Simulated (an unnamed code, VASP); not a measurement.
# GaN (GaN (110), 12 units) in two plane-wave programs

Aim: how closely do two programs agree when they are given the same cell, functional and k mesh? The cell is taken from a series of runs on this material, whose earlier steps may have relaxed, scaled, displaced or heated it; both programs get it as it stands.

Program: the unnamed code. Level of theory: plane waves, with VASP 6.6.1 beside it; PBE. Results are calculated unless marked as measured.

### Step 1. Starting point

The cell holds 24 atoms: 12 Ga and 12 N. Cell: a = 3.182 Å, b = 4.500 Å, c = 35.501 Å, α = 90.0°, β = 90.0°, γ = 90.0°. It derives from GaN (zincblende GaN). Vacuum lies along c.

Structure file:

```
Ga N
1.0
     3.18198    0.00000    0.00000
     0.00000    4.50000    0.00000
     0.00000    0.00000   35.50089
Ga N
12 12
Direct
  0.50000 0.54343 0.25496
  0.00000 0.99642 0.29353
  0.50000 0.49554 0.34087
  0.00000 0.99383 0.38592
  0.50000 0.49458 0.43168
  0.00000 0.99445 0.47720
  0.50000 0.49445 0.52280
  0.00000 0.99458 0.56832
  0.50000 0.49383 0.61408
  0.00000 0.99554 0.65913
  0.50000 0.49642 0.70647
  0.00000 0.04343 0.74504
  0.00000 0.74857 0.24804
  0.50000 0.24450 0.29463
  0.00000 0.74820 0.34033
  0.50000 0.24656 0.38612
  0.00000 0.74700 0.43164
  0.50000 0.24692 0.47722
  0.00000 0.74692 0.52278
  0.50000 0.24700 0.56836
  0.00000 0.74656 0.61388
  0.50000 0.24820 0.65967
  0.00000 0.74450 0.70537
  0.50000 0.24857 0.75196
```

### Step 2. VASP: single point, PBE

With cell and atoms fixed, the geometry can't cause a difference; cores, projectors, grids and the points listed under the comparison can.

Lines of VASP's logs that name or quote its potential files are left out.

INCAR reads:

```
SYSTEM = GaN
PREC = Accurate
ENCUT = 520
EDIFF = 1E-06
NELM = 120
ISMEAR = 0
SIGMA = 0.01
LREAL = .FALSE.
ALGO = Normal
GGA = PE
NBANDS = 133
LORBIT = 11
LWAVE = .FALSE.
LCHARG = .FALSE.
ISIF = 2
LDIPOL = .TRUE.
IDIPOL = 3
DIPOL = 0.5 0.5 0.5
LVHAR = .TRUE.
LASPH = .TRUE.
GGA_COMPAT = .FALSE.
EFERMI = MIDGAP
NELMDL = -8
KPAR = 4
```

POSCAR reads:

```
GaN
1.0
    3.1819805200      0.0000000000      0.0000000000
    0.0000000000      4.5000000000      0.0000000000
    0.0000000000      0.0000000000     35.5008928344
Ga N
12 12
Direct
    0.5000000000      0.5434285686      0.2549641564
    0.0000000000      0.9964214204      0.2935303023
    0.5000000000      0.4955364635      0.3408742389
    0.0000000000      0.9938321231      0.3859228347
    0.5000000000      0.4945842929      0.4316826882
    0.0000000000      0.9944452994      0.4771979499
    0.5000000000      0.4944452994      0.5228020501
    0.0000000000      0.9945842929      0.5683173118
    0.5000000000      0.4938321231      0.6140771653
    0.0000000000      0.9955364635      0.6591257611
    0.5000000000      0.4964214204      0.7064696977
    0.0000000000      0.0434285686      0.7450358436
    0.0000000000      0.7485696090      0.2480425379
    0.5000000000      0.2445036579      0.2946349866
    0.0000000000      0.7482023170      0.3403268722
    0.5000000000      0.2465600290      0.3861157858
    0.0000000000      0.7470001159      0.4316360794
    0.5000000000      0.2469161034      0.4772199490
    0.0000000000      0.7469161034      0.5227800510
    0.5000000000      0.2470001159      0.5683639206
    0.0000000000      0.7465600291      0.6138842141
    0.5000000000      0.2482023170      0.6596731278
    0.0000000000      0.7445036579      0.7053650134
    0.5000000000      0.2485696090      0.7519574620
```

KPOINTS reads:

```
Automatic mesh
0
Gamma
8 6 1
0 0 0
```

PAW data sets: Ga_d and N (PBE family, release 64).

Run with:

```console
$ mpirun -np 4 vasp_std
```

Numbers of over 12 decimals in the logs are rounded to 6 here.

What it wrote:

```text
[banner, memory and clock lines left out]
running    4 mpi-ranks, on    1 nodes
 distrk:  each k-point on    1 cores,    4 groups
 distr:  one band on    1 cores,    1 groups

 POSCAR found type information on POSCAR GaN
 POSCAR found :  2 types and      24 ions
|                                                                             |
|               ----> ADVICE to this user running VASP <----                  |
|                                                                             |
|     You have a (more or less) 'large supercell' and for larger cells it     |
|     might be more efficient to use real-space projection operators.         |
|     Therefore, try LREAL= Auto in the INCAR file.                           |
|     Mind: For very accurate calculation, you might also keep the            |
|     reciprocal projection scheme (i.e. LREAL=.FALSE.).                      |
|                                                                             |

 LDA part: xc-table for (Slater+PW92), standard interpolation
 POSCAR, INCAR and KPOINTS ok, starting setup
 FFT: planning ... GRIDC
 FFT: planning ... GRID_SOFT
 FFT: planning ... GRID
 WAVECAR not read
 entering main loop
       N       E                     dE             d eps       ncg     rms          rms(c)
DAV:   1     0.322153471612E+04    0.32215E+04   -0.92501E+04  5919   0.249E+03
DAV:   2     0.754224196968E+03   -0.24673E+04   -0.23134E+04  5328   0.750E+02
DAV:   3    -0.434860047768E+02   -0.79771E+03   -0.75731E+03  7016   0.273E+02
DAV:   4    -0.156915784650E+03   -0.11343E+03   -0.11123E+03  6448   0.102E+02
DAV:   5    -0.167869486312E+03   -0.10954E+02   -0.10908E+02  8008   0.332E+01
DAV:   6    -0.168022297799E+03   -0.15281E+00   -0.15234E+00  7360   0.414E+00
DAV:   7    -0.168030626321E+03   -0.83285E-02   -0.83243E-02  8244   0.767E-01
DAV:   8    -0.168030701240E+03   -0.74919E-04   -0.74901E-04  8024   0.844E-02    0.271E+01
DAV:   9    -0.141567646769E+03    0.26463E+02   -0.86634E+01  9264   0.590E+01    0.743E+00
DAV:  10    -0.142840048857E+03   -0.12724E+01   -0.17112E+01  6008   0.142E+01    0.698E+00
DAV:  11    -0.142669270052E+03    0.17078E+00   -0.14917E+00  7648   0.113E+01    0.304E+00
DAV:  12    -0.142615693313E+03    0.53577E-01   -0.36301E-01  6192   0.822E+00    0.697E-01
DAV:  13    -0.142622336145E+03   -0.66428E-02   -0.15048E-01  6640   0.308E+00    0.495E-01
DAV:  14    -0.142624370832E+03   -0.20347E-02   -0.50164E-02  7440   0.169E+00    0.237E-01
[...]
DAV:  25    -0.142625607959E+03   -0.20515E-04   -0.47992E-06  5260   0.195E-02    0.193E-03
DAV:  26    -0.142625619589E+03   -0.11631E-04   -0.11397E-06  3947   0.111E-02    0.907E-04
DAV:  27    -0.142625634247E+03   -0.14658E-04   -0.12164E-06  3948   0.692E-03    0.160E-03
DAV:  28    -0.142625640638E+03   -0.63905E-05   -0.53667E-07  4032   0.551E-03    0.102E-03
DAV:  29    -0.142625647451E+03   -0.68129E-05   -0.27467E-07  3881   0.451E-03    0.445E-04
DAV:  30    -0.142625651340E+03   -0.38896E-05   -0.18424E-07  4033   0.378E-03    0.425E-04
DAV:  31    -0.142625653657E+03   -0.23170E-05   -0.13463E-07  3820   0.187E-03    0.412E-04
DAV:  32    -0.142625654323E+03   -0.66555E-06   -0.64235E-08  3894   0.181E-03
   1 F= -.14262565E+03 E0= -.14262565E+03  d E =0.000000E+00
```

Hardware: 4 MPI ranks of AMD EPYC 9R45 (Zen 5), shared host.

From OUTCAR (step 2):

```text
ion  position               nearest neighbor table
   1  0.500  0.543  0.255-  13 1.86  13 1.86  14 1.95
   2  0.000  0.996  0.294-  14 1.94  14 1.94  13 1.96  15 2.00
   3  0.500  0.496  0.341-  15 1.96  15 1.96  16 1.96  14 1.99
   4  0.000  0.994  0.386-  16 1.96  16 1.96  15 1.96  17 1.97
   5  0.500  0.495  0.432-  17 1.95  17 1.95  18 1.96  16 1.97
   6  0.000  0.994  0.477-  18 1.95  18 1.95  17 1.96  19 1.96
   7  0.500  0.494  0.523-  19 1.95  19 1.95  20 1.96  18 1.96
   8  0.000  0.995  0.568-  20 1.95  20 1.95  19 1.96  21 1.97
   9  0.500  0.494  0.614-  21 1.96  21 1.96  22 1.96  20 1.97
  10  0.000  0.996  0.659-  22 1.96  22 1.96  21 1.96  23 1.99
  11  0.500  0.496  0.706-  23 1.94  23 1.94  24 1.96  22 2.00
  12  0.000  0.043  0.745-  24 1.86  24 1.86  23 1.95
  13  0.000  0.749  0.248-   1 1.86   1 1.86   2 1.96
  14  0.500  0.245  0.295-   2 1.94   2 1.94   1 1.95   3 1.99
  15  0.000  0.748  0.340-   3 1.96   3 1.96   4 1.96   2 2.00
  16  0.500  0.247  0.386-   4 1.96   4 1.96   3 1.96   5 1.97
  17  0.000  0.747  0.432-   5 1.95   5 1.95   6 1.96   4 1.97
  18  0.500  0.247  0.477-   6 1.95   6 1.95   5 1.96   7 1.96
  19  0.000  0.747  0.523-   7 1.95   7 1.95   8 1.96   6 1.96
  20  0.500  0.247  0.568-   8 1.95   8 1.95   7 1.96   9 1.97
  21  0.000  0.747  0.614-   9 1.96   9 1.96  10 1.96   8 1.97
  22  0.500  0.248  0.660-  10 1.96  10 1.96   9 1.96  11 2.00
  23  0.000  0.745  0.705-  11 1.94  11 1.94  12 1.95  10 1.99
  24  0.500  0.249  0.752-  12 1.86  12 1.86  11 1.96

  LATTYP: Found a simple orthorhombic cell.
 ALAT       =     3.1819805200
 B/A-ratio  =     1.4142135603
 C/A-ratio  =    11.1568542332

 Subroutine GETGRP returns: Found  4 space group operations
 (whereof  2 operations were pure point group operations)

The static configuration has the point symmetry C_1h.
 The point group associated with its full space group is C_2v.

 Found     20 irreducible k-points:

   k-points           NKPTS =     20   k-points in BZ     NKDIM =     20   number of bands    NBANDS=    133

   dimension x,y,z NGX =    24 NGY =   36 NGZ =  270
   dimension x,y,z NGXF=    48 NGYF=   72 NGZF=  540

   ENCUT  =  520.0 eV  38.22 Ry    6.18 a.u.   5.92  8.37 66.01*2*pi/ulx,y,z

   NELECT =     216.0000    total number of electrons

 k-points in reciprocal lattice and weights: Automatic mesh
   0.00000000  0.00000000  0.00000000       0.021
   0.12500000  0.00000000  0.00000000       0.042
   0.25000000  0.00000000  0.00000000       0.042
   0.37500000  0.00000000  0.00000000       0.042
   0.50000000  0.00000000  0.00000000       0.021
   0.00000000  0.16666667  0.00000000       0.042
   0.12500000  0.16666667  0.00000000       0.083
   0.25000000  0.16666667  0.00000000       0.083
   0.37500000  0.16666667  0.00000000       0.083
[...]
0.37500000  0.50000000  0.00000000       0.042
   0.50000000  0.50000000  0.00000000       0.021

 dipolmoment           0.000000      0.000000      0.000000 electrons x Angstroem

 average (electrostatic) potential at core
       1 -68.8637       2 -68.6190       3 -68.7353       4 -68.6712       5 -68.6884
       6 -68.6846       7 -68.6846       8 -68.6884       9 -68.6712      10 -68.7353
      11 -68.6190      12 -68.8637      13 -66.7165      14 -67.3436      15 -67.1802
      16 -67.2561      17 -67.2324      18 -67.2378      19 -67.2378      20 -67.2324
      21 -67.2561      22 -67.1802      23 -67.3436      24 -66.7165

 E-fermi :   1.0000

 k-point     1 :       0.0000    0.0000    0.0000
  band No.  band energies     occupation
    ...
    104       0.0103      2.00000
    105       0.1060      2.00000
    106       0.1502      2.00000
    107       0.2080      2.00000
    108       0.2490      2.00000
    109       1.7511      0.00000
    110       2.1371      0.00000
    111       2.9124      0.00000
    112       3.5615      0.00000
    113       3.7652      0.00000
    ...

 k-point     2 :       0.1250    0.0000    0.0000
  band No.  band energies     occupation
    ...
    104      -0.5059      2.00000
    105      -0.2740      2.00000
    106      -0.2657      2.00000
    107       0.1146      2.00000
    108       0.1599      2.00000
    109       2.5130      0.00000
    110       2.6906      0.00000
    111       3.3423      0.00000
    112       3.9289      0.00000
    113       4.2146      0.00000
    ...

 k-point     3 :       0.2500    0.0000    0.0000
  band No.  band energies     occupation
    ...
    104      -0.9821      2.00000
    105      -0.8711      2.00000
    106      -0.5212      2.00000
    107      -0.0818      2.00000
    108      -0.0182      2.00000
    109       3.4015      0.00000
    110       3.4266      0.00000
    111       4.1461      0.00000
    112       4.3852      0.00000
    113       4.5129      0.00000
    ...

  Total        9.7752550      5.4918315      0.0512486      0.0000000      0.0000000      0.0000000
  in kB       30.8098350     17.3092590      0.1615263      0.0000000      0.0000000      0.0000000
  external PRESSURE =      16.0935401 kB  Pullay stress =       0.0000000 kB

  energy-cutoff  :      520.00
  volume of cell :      508.33
      direct lattice vectors                 reciprocal lattice vectors
     3.181980520  0.000000000  0.000000000     0.314269680  0.000000000  0.000000000
     0.000000000  4.500000000  0.000000000     0.000000000  0.222222222  0.000000000
     0.000000000  0.000000000 35.500892834     0.000000000  0.000000000  0.028168306

 POSITION                                       TOTAL-FORCE (eV/Angst)
 -----------------------------------------------------------------------------------
      1.59099      2.44543      9.05146         0.000000      0.022010     -0.009629
      0.00000      4.48390     10.42059         0.000000      0.002980     -0.000864
      1.59099      2.22991     12.10134         0.000000      0.004732      0.003721
      0.00000      4.47224     13.70061         0.000000      0.000457     -0.000013
      1.59099      2.22563     15.32512         0.000000      0.001359      0.000476
      0.00000      4.47500     16.94095         0.000000      0.001245     -0.000495
      1.59099      2.22500     18.55994         0.000000      0.001245      0.000495
      0.00000      4.47563     20.17577         0.000000      0.001359     -0.000476
      1.59099      2.22224     21.80029         0.000000      0.000457      0.000013
      0.00000      4.47991     23.39955         0.000000      0.004732     -0.003721
      1.59099      2.23390     25.08031         0.000000      0.002980      0.000864
      0.00000      0.19543     26.44944         0.000000      0.022010      0.009629
      0.00000      3.36856      8.80573         0.000000     -0.020680     -0.004817
      1.59099      1.10027     10.45981         0.000000     -0.006460     -0.003446
      0.00000      3.36691     12.08191         0.000000     -0.002068      0.002461
      1.59099      1.10952     13.70746         0.000000     -0.001411     -0.001003
      0.00000      3.36150     15.32347         0.000000     -0.001127      0.000231
      1.59099      1.11112     16.94173         0.000000     -0.001036     -0.000332
      0.00000      3.36112     18.55916         0.000000     -0.001036      0.000332
      1.59099      1.11150     20.17743         0.000000     -0.001127     -0.000231
      0.00000      3.35952     21.79344         0.000000     -0.001411      0.001003
      1.59099      1.11691     23.41899         0.000000     -0.002068     -0.002461
      0.00000      3.35027     25.04109         0.000000     -0.006460      0.003446
      1.59099      1.11856     26.69516         0.000000     -0.020680      0.004817
 -----------------------------------------------------------------------------------
    total drift:                                0.000000     -0.000351     -0.000038

  FREE ENERGIE OF THE ION-ELECTRON SYSTEM (eV)
  ---------------------------------------------------
  free  energy   TOTEN  =      -142.6256543227 eV

  energy  without entropy=     -142.6256543227  energy(sigma->0) =     -142.62565432

 vacuum level on the upper side and lower side of the slab         6.020         6.020

 total charge
# of ion       s       p       d       tot
------------------------------------------
    1        0.859   0.847  10.149  11.855
    2        0.787   0.880  10.171  11.837
    3        0.788   0.876  10.165  11.829
    4        0.788   0.884  10.170  11.842
    5        0.788   0.883  10.170  11.841
    6        0.788   0.884  10.170  11.842
    7        0.788   0.884  10.170  11.842
    8        0.788   0.883  10.170  11.841
    9        0.788   0.884  10.170  11.842
   10        0.788   0.876  10.165  11.829
   11        0.787   0.880  10.171  11.837
   12        0.859   0.847  10.149  11.855
   13        1.250   2.440   0.000   3.690
   14        1.231   2.500   0.000   3.731
   15        1.227   2.498   0.000   3.726
   16        1.225   2.508   0.000   3.734
   17        1.225   2.508   0.000   3.733
   18        1.225   2.508   0.000   3.734
   19        1.225   2.508   0.000   3.734
   20        1.225   2.508   0.000   3.733
   21        1.225   2.508   0.000   3.734
   22        1.227   2.498   0.000   3.726
   23        1.231   2.500   0.000   3.731
   24        1.250   2.440   0.000   3.690
--------------------------------------------------
tot         24.364  40.433 121.990 186.788

[... 3 further parts left out ...]
```

(Continued in part 2 of 2.)

[Lines on the potential files, build, host, timing and source positions are cut from VASP's logs without a mark.]

[Logs are printed without paths, hosts, clocks, repeated set-up lines and the standing remarks that a program may print on its own settings, such as how far it seeks lower states.]

[Hosts, paths, dates, database ids (printed as entryN), source tags and the programs' standing remarks are cut or masked in the printed files.]

[VASP runs that did not converge can be left out without a line of their own.]
